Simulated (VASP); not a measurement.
# MgTeW2 (R3m) in VASP: reference runs

Aim: a first look at MgTeW2 with PBE, on the cell as given.

All numbers are computed with VASP 6.6.1; they aren't measurements. Logs are shortened: lines on timing, memory, paths and dates and some standing lists are left out, and cuts for length are marked.

## (1) The crystal as given

It takes space group R3m (No. 160, trigonal). Conventional cell: a = 4.081 Å, b = 4.081 Å, c = 19.976 Å, α = 90.00°, β = 90.00°, γ = 120.00°. Mg (site symmetry 3m) has 4 W at 2.50 Å as nearest neighbours. Around Te (site symmetry 3m) lie 4 W at 2.50 Å. W (site symmetry 3m) has 1 Mg at 2.50 Å and 3 Te at 2.50 Å as nearest neighbours. W (site symmetry 3m) is surrounded by 3 Mg at 2.50 Å and 1 Te at 2.50 Å.

The cell was built by a generator and needn't be a form met in nature.

## (2) Single point, PBE

Input file INCAR:

```
SYSTEM = MgTeW2
ALGO = Normal
EDIFF = 1E-7
ENCUT = 520
GGA = PE
ISIF = 2
ISMEAR = -1
LASPH = .True.
LCHARG = .False.
LREAL = .False.
LWAVE = .False.
NBANDS = 26
NELM = 80
PREC = Accurate
SIGMA = 0.05
```

Input file KPOINTS:

```
k-points
0
Gamma
  8 8 8
  0 0 0
```

Input file POSCAR:

```
MgTeW2
1.0
    2.0402603300      1.1779448500      6.6587988400
   -2.0402603300      1.1779448500      6.6587988400
    0.0000000000     -2.3558897000      6.6587988400
Mg Te W
1 1 2
Direct
    0.0002411000      0.0002411000      0.0002411000
    0.4998710800      0.4998710800      0.4998710800
    0.8751557600      0.8751557600      0.8751557600
    0.3747310600      0.3747310600      0.3747310600
```

Potentials or basis: VASP PAW PBE potentials, release 64 (Mg, Te, W_sv).

Launch:

```
$ cat potpaw_PBE.64/Mg/POTCAR potpaw_PBE.64/Te/POTCAR potpaw_PBE.64/W_sv/POTCAR > POTCAR
$ mpirun -np 1 vasp_std > vasp.out
```

OUTCAR:

```text
SYSTEM = MgTeW2
   EDIFF = 1E-7
   ENCUT = 520
   GGA = PE
   ISIF = 2
   ISMEAR = -1
   LASPH = .True.
   LREAL = .False.
   NELM = 80
   PREC = Accurate

 ion  position               nearest neighbor table
   1  0.000  0.000  0.000-   4 2.50   4 2.50   4 2.50   3 2.50
   2  0.500  0.500  0.500-   4 2.50   3 2.50   3 2.50   3 2.50
   3  0.875  0.875  0.875-   1 2.50   2 2.50   2 2.50   2 2.50
   4  0.375  0.375  0.375-   1 2.50   1 2.50   1 2.50   2 2.50

  LATTYP: Found a trigonal (rhomboedric) cell.
 ALAT       =     7.0632724905
 COS(alpha) =     0.8331257818

  Lattice vectors:

 A1 = (   2.0402603300,   1.1779448500,   6.6587988400)
 A2 = (  -2.0402603300,   1.1779448500,   6.6587988400)
 A3 = (   0.0000000000,  -2.3558897000,   6.6587988400)

Analysis of symmetry for initial positions (statically):
=====================================================================
 Subroutine PRICEL returns:
 Original cell was already a primitive cell.

 Routine SETGRP: Setting up the symmetry group for a
 trigonal (rhombohedral) supercell.

 Subroutine GETGRP returns: Found  6 space group operations
 (whereof  6 operations were pure point group operations)
 out of a pool of 12 trial point group operations.

The static configuration has the point symmetry C_3v.

Analysis of symmetry for dynamics (positions and initial velocities):
=====================================================================
 Subroutine PRICEL returns:
 Original cell was already a primitive cell.

 Routine SETGRP: Setting up the symmetry group for a
 trigonal (rhombohedral) supercell.

 Subroutine GETGRP returns: Found  6 space group operations
 (whereof  6 operations were pure point group operations)
 out of a pool of 12 trial point group operations.

The dynamic configuration has the point symmetry C_3v.

 Subroutine INISYM returns: Found  6 space group operations
 (whereof  6 operations are pure point group operations),
 and found     1 'primitive' translations

----------------------------------------------------------------------------------------

                                     Primitive cell

  volume of cell :      96.0191

  direct lattice vectors                    reciprocal lattice vectors
     2.040260330  1.177944850  6.658798840     0.245066766  0.141489363  0.050059078
    -2.040260330  1.177944850  6.658798840    -0.245066766  0.141489363  0.050059078
     0.000000000 -2.355889700  6.658798840     0.000000000 -0.282978726  0.050059078

  length of vectors
     7.063272491  7.063272491  7.063272490     0.287372356  0.287372356  0.287372356

  position of ions in fractional coordinates (direct lattice)
     0.000241100  0.000241100  0.000241100
     0.499871080  0.499871080  0.499871080
     0.875155760  0.875155760  0.875155760
     0.374731060  0.374731060  0.374731060

  ion indices of the primitive-cell ions
   primitive index   ion index
                 1           1
                 2           2
                 3           3
                 4           4

----------------------------------------------------------------------------------------

 KPOINTS: k-points

Automatic generation of k-mesh.
 Grid dimensions read from file:
 generate k-points for:    8    8    8

 Generating k-lattice:

  Cartesian coordinates                     Fractional coordinates (reciprocal lattice)
     0.030633346  0.017686170  0.006257385     0.125000000  0.000000000  0.000000000
    -0.030633346  0.017686170  0.006257385     0.000000000  0.125000000  0.000000000
     0.000000000 -0.035372341  0.006257385     0.000000000  0.000000000  0.125000000

  Length of vectors
     0.035921544  0.035921544  0.035921544

  Shift w.r.t. Gamma in fractional coordinates (k-lattice)
     0.000000000  0.000000000  0.000000000

 Subroutine IBZKPT returns following result:
 ===========================================

 Found     65 irreducible k-points:

 Following reciprocal coordinates:
            Coordinates               Weight
  0.000000  0.000000  0.000000      1.000000
  0.125000  0.000000 -0.000000      6.000000
  0.250000  0.000000 -0.000000      6.000000
  0.375000  0.000000 -0.000000      6.000000
  0.500000  0.000000 -0.000000      3.000000
  0.125000  0.125000 -0.000000      6.000000
[... 16 lines left out ...]
  0.250000  0.125000  0.125000      6.000000
  0.375000  0.125000  0.125000      6.000000
 [... further k-points ...]
   k-points           NKPTS =     65   k-points in BZ     NKDIM =     65   number of bands    NBANDS=     26
   number of dos      NEDOS =    301   number of ions     NIONS =      4
   total plane-waves  NPLWV = 157464
   dimension x,y,z NGX =    54 NGY =   54 NGZ =   54
   dimension x,y,z NGXF=   108 NGYF=  108 NGZF=  108
   ions per type =               1   1   2
   NGX,Y,Z   is equivalent  to a cutoff of  12.71, 12.71, 12.71 a.u.
   NGXF,Y,Z  is equivalent  to a cutoff of  25.42, 25.42, 25.42 a.u.
 SYSTEM =  MgTeW2
   PREC   = accura    normal or accurate (medium, high low for compatibility)
   ISTART =      0    job   : 0-new  1-cont  2-samecut
   ICHARG =      2    charge: 1-file 2-atom 10-const
   ISPIN  =      1    spin polarized calculation?
   LNONCOLLINEAR =      F non collinear calculations
   LSORBIT =      F    spin-orbit coupling
   LASPH  =      T    aspherical Exc in radial PAW
   ENCUT  =  520.0 eV  38.22 Ry    6.18 a.u.  13.13 13.13 13.13*2*pi/ulx,y,z
   NELM   =     80;   NELMIN=  2; NELMDL= -5     # of ELM steps
   EDIFF  = 0.1E-06   stopping-criterion for ELM
   LREAL  =      F    real-space projection
   EDIFFG = 0.1E-05   stopping-criterion for IOM
   NSW    =      0    number of steps for IOM
   IBRION =     -1    ionic relax: 0-MD 1-quasi-New 2-CG
   NFREE  =      0    steps in history (QN), initial steepest desc. (CG)
   ISIF   =      2    stress and relaxation
   ISYM   =      2    0-nonsym 1-usesym 2-fastsym
   POTIM  = 0.5000    time-step for ionic-motion
   TEBEG  =    0.0;   TEEND  =   0.0 temperature during run
   PSTRESS=    0.0 pullay stress
   NELECT =      36.0000    total number of electrons
   NUPDOWN=      -1.0000    fix difference up-down
   EMIN   =  10.00;   EMAX   =-10.00  energy-range for DOS
   EFERMI =   0.00;   METHOD = LEGACY
   ISMEAR =    -1;   SIGMA  =   0.05  broadening in eV -4-tet -1-fermi 0-gaus
   EFERMI_NEDOS =   21; number of points for ismear=-14 and -15
   IALGO  =     38    algorithm
   IMIX   =      4    mixing-type and parameters
     AMIX     =   0.40;   BMIX     =  1.00
     AMIX_MAG =   1.60;   BMIX_MAG =  1.00
  volume/ion in A,a.u.               =      24.00       161.99
  Fermi-wavevector in a.u.,A,eV,Ry     =   1.180474  2.230772 18.959976  1.393519
  Thomas-Fermi vector in A             =   2.316766
   LORBIT       =      0    0 simple, 1 ext, 2 COOP (PROOUT), +10 PAW based schemes
   GGA     = PE    functional components
   LHFCALC =     F    Hartree Fock is set to
   AEXX    =    0.0000 exact exchange contribution
   IVDW    =     0    specifies the selected vdW correction
   LEPSILON=     F    determine dielectric tensor
   LRPA    =     F    only Hartree local field effects (RPA)
 non-spin polarized calculation
  energy-cutoff  :      520.00
  volume of cell :       96.02
 maximum number of plane-waves:      2610
 NGX is ok and might be reduce to    54
   NGX = 27   NGY = 27   NGZ = 27

 number of electron      35.9999999 magnetization

 Free energy of the ion-electron system (eV)
  ---------------------------------------------------
  ext. energy  EPLUGINS =         0.00000000
  ---------------------------------------------------
  free energy    TOTEN  =       -19.97553637 eV

  energy without entropy =      -19.91695202  energy(sigma->0) =      -19.94624419

 E-fermi :   5.6579     XC(G=0): -10.1903

 val. band max:        5.6543846210   @ k =   0.2500   0.0000  -0.0000
 cond. band min:       5.6637880270   @ k =   0.3750   0.3750   0.3750
 fundamental gap:      0.0094034060
 Fermi energy:         5.6579265051

 k-point     1 :       0.0000    0.0000    0.0000
  band No.  band energies     occupation
      1     -68.0430      2.00000
      2     -67.9078      2.00000
      3     -32.3800      2.00000
      4     -32.2758      2.00000
      5     -32.2758      2.00000
      6     -32.2358      2.00000
[... 18 lines left out ...]
     25      12.4209      0.00000
     26      12.6965      0.00000

 k-point     2 :       0.1250    0.0000   -0.0000
  band No.  band energies     occupation
      1     -68.0429      2.00000
      2     -67.9076      2.00000
      3     -32.3795      2.00000
      4     -32.2780      2.00000
      5     -32.2763      2.00000
      6     -32.2413      2.00000
[... 18 lines left out ...]
     25      11.5528      0.00000
     26      12.4352      0.00000

 k-point     3 :       0.2500    0.0000   -0.0000
  band No.  band energies     occupation
      1     -68.0428      2.00000
      2     -67.9073      2.00000
      3     -32.3783      2.00000
      4     -32.2834      2.00000
      5     -32.2775      2.00000
      6     -32.2540      2.00000
[... 18 lines left out ...]
     25      11.2389      0.00000
     26      11.6716      0.00000

 k-point     4 :       0.3750    0.0000   -0.0000
  band No.  band energies     occupation
      1     -68.0427      2.00000
      2     -67.9070      2.00000
      3     -32.3771      2.00000
      4     -32.2886      2.00000
      5     -32.2786      2.00000
      6     -32.2666      2.00000
[... 18 lines left out ...]
     25      10.2618      0.00000
     26      10.8589      0.00000
[... 496 lines left out ...]
      1     -68.0430      2.00000
      2     -67.9078      2.00000
      3     -32.3797      2.00000
      4     -32.2758      2.00000
      5     -32.2758      2.00000
      6     -32.2360      2.00000
[... 18 lines left out ...]
     25      12.0115      0.00000
     26      12.7125      0.00000

 k-point    23 :       0.2500    0.1250    0.1250
  band No.  band energies     occupation
      1     -68.0429      2.00000
      2     -67.9076      2.00000
      3     -32.3792      2.00000
      4     -32.2781      2.00000
      5     -32.2763      2.00000
      6     -32.2413      2.00000
[... 18 lines left out ...]
     25      11.6171      0.00000
     26      12.1126      0.00000

 k-point    24 :       0.3750    0.1250    0.1250
  band No.  band energies     occupation
      1     -68.0428      2.00000
      2     -67.9073      2.00000
      3     -32.3781      2.00000
      4     -32.2835      2.00000
      5     -32.2774      2.00000
      6     -32.2539      2.00000
[... 18 lines left out ...]
     25      10.9426      0.00000
     26      11.4078      0.00000

 [... further k-points ...]

------------------------ aborting loop because EDIFF is reached ----------------------------------------

  FORCE on cell =-STRESS in cart. coord.  units (eV):
  Direction    XX          YY          ZZ          XY          YZ          ZX
  --------------------------------------------------------------------------------------
  -------------------------------------------------------------------------------------
  Total        9.3168519      9.3168519      8.0733843      0.0000000     -0.0000000      0.0000000
  in kB      155.4612250    155.4612248    134.7126927      0.0000000     -0.0000000      0.0000000
  external PRESSURE =     148.5450475 kB  Pullay stress =       0.0000000 kB

 VOLUME and BASIS-vectors are now :
 -----------------------------------------------------------------------------
  energy-cutoff  :      520.00
  volume of cell :       96.02
      direct lattice vectors                 reciprocal lattice vectors
     2.040260330  1.177944850  6.658798840     0.245066766  0.141489363  0.050059078
    -2.040260330  1.177944850  6.658798840    -0.245066766  0.141489363  0.050059078
     0.000000000 -2.355889700  6.658798840     0.000000000 -0.282978726  0.050059078

 POSITION                                       TOTAL-FORCE (eV/Angst)
 -----------------------------------------------------------------------------------
      0.00000      0.00000      0.00482         0.000000     -0.000000      0.035048
      0.00000      0.00000      9.98562         0.000000      0.000000      0.360946
      0.00000      0.00000     17.48246         0.000000     -0.000000      0.760187
      0.00000      0.00000      7.48578         0.000000     -0.000000     -1.156180
 -----------------------------------------------------------------------------------
    total drift:                                0.000000      0.000000     -0.000017

  FREE ENERGIE OF THE ION-ELECTRON SYSTEM (eV)
  ---------------------------------------------------
  free  energy   TOTEN  =       -19.9755363665 eV

  energy  without entropy=      -19.9169520202  energy(sigma->0) =      -19.94624419
```

Run time: 8.3 min. Hardware: 1 thread of Intel Xeon Platinum 8375C at 2.90GHz (Ice Lake), shared host; peak memory 0.48 GiB.

Results:

```yaml
Free_energy: -19.9755 eV
Pressure: 14.9 GPa
Largest_force: 1.156 eV/Å
Band_gap_on_the_k_mesh: none (metal or under the smearing width)
```

Forces on the atoms (eV/Å):
```
Mg   0.000  0.000  0.035
Te   0.000  0.000  0.361
W    0.000  0.000  0.760
W    0.000  0.000 -1.156
```

Levels at points of the mesh, in eV from the Fermi level:
```
           k point  band 14  band 15  band 16  band 17  band 18  band 19  band 20  band 21  band 22  band 23
(0.00, 0.00, 0.00)    -1.42    -0.94    -0.94    -0.09    -0.09     0.34     0.34     0.37     3.74     3.97
(0.50, 0.00, 0.00)    -2.06    -1.35    -0.83    -0.39    -0.06     0.12     0.64     0.71     1.17     2.32
(0.50, 0.50, 0.00)    -1.71    -0.93    -0.36    -0.25    -0.08     0.43     0.52     0.73     0.76     1.50
(0.50, 0.50, 0.50)    -1.92    -0.73    -0.73    -0.28    -0.28    -0.05    -0.05     2.70     3.05     4.34
```

Caveat: forces of over 1 eV/Å show positions far from the minimum, so gaps and moduli don't describe the material at rest. The run has no spin-orbit coupling, so splittings on Te, W are missing.
